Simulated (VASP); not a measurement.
Level of theory: PBEsol GGA, VASP's PBE PAW potentials (set 64) (plane waves; VASP).

VASP input:

**INCAR**
```
SYSTEM  =  SrSe
PREC  =  Accurate; ENCUT  =  520; LREAL  =  .False.
LASPH  =  .True.
EDIFF  =  1E-7; NELM  =  100; ALGO  =  Normal
LMAXMIX  =  4
ISMEAR  =  0; SIGMA  =  0.05
GGA  =  PS
ISIF  =  2
LWAVE  =  .False.; LCHARG  =  .False.
```

File POSCAR:
```
SrSe
1
    0.0000000000     3.1637642926     3.1637642926
    3.1637642926     0.0000000000     3.1637642926
    3.1637642926     3.1637642926     0.0000000000
Sr Se
1 1
Direct
  0.0000000000   0.0000000000   0.0000000000
  0.5000000000   0.5000000000   0.5000000000
```

File KPOINTS:
```
Automatic mesh
0
Gamma
7 7 7
0 0 0
```

POTCAR, in this order: Sr_sv Se (PBE.64 set). Program: vasp_std.

### Question
Predict the energy per atom (σ→0), pressure.

### Answer

```
Quantity                        Value
---------------------  --------------
energy per atom (σ→0)  -4903 meV/atom
pressure                    -2.33 GPa
```

### OSZICAR
```
...
DAV:   7    -0.981042141988E+01    0.76697E-02   -0.30656E-01   708   0.345E+00    0.193E+00
DAV:   8    -0.980570110044E+01    0.47203E-02   -0.44987E-02   584   0.111E+00    0.411E-01
DAV:   9    -0.980579117710E+01   -0.90077E-04   -0.15058E-03   604   0.284E-01    0.152E-01
DAV:  10    -0.980597598377E+01   -0.18481E-03   -0.14479E-04   588   0.933E-02    0.170E-02
DAV:  11    -0.980598588846E+01   -0.99047E-05   -0.19571E-05   712   0.270E-02    0.133E-02
DAV:  12    -0.980598717977E+01   -0.12913E-05   -0.25681E-06   592   0.118E-02    0.930E-03
DAV:  13    -0.980598715289E+01    0.26885E-07   -0.11412E-07   480   0.285E-03
   1 F= -.98059872E+01 E0= -.98059872E+01  d E =-.391533E-14
```

The compound is SrSe in the rock salt structure. This cell is one point of a volume scan, at 1.06 of the reference volume.
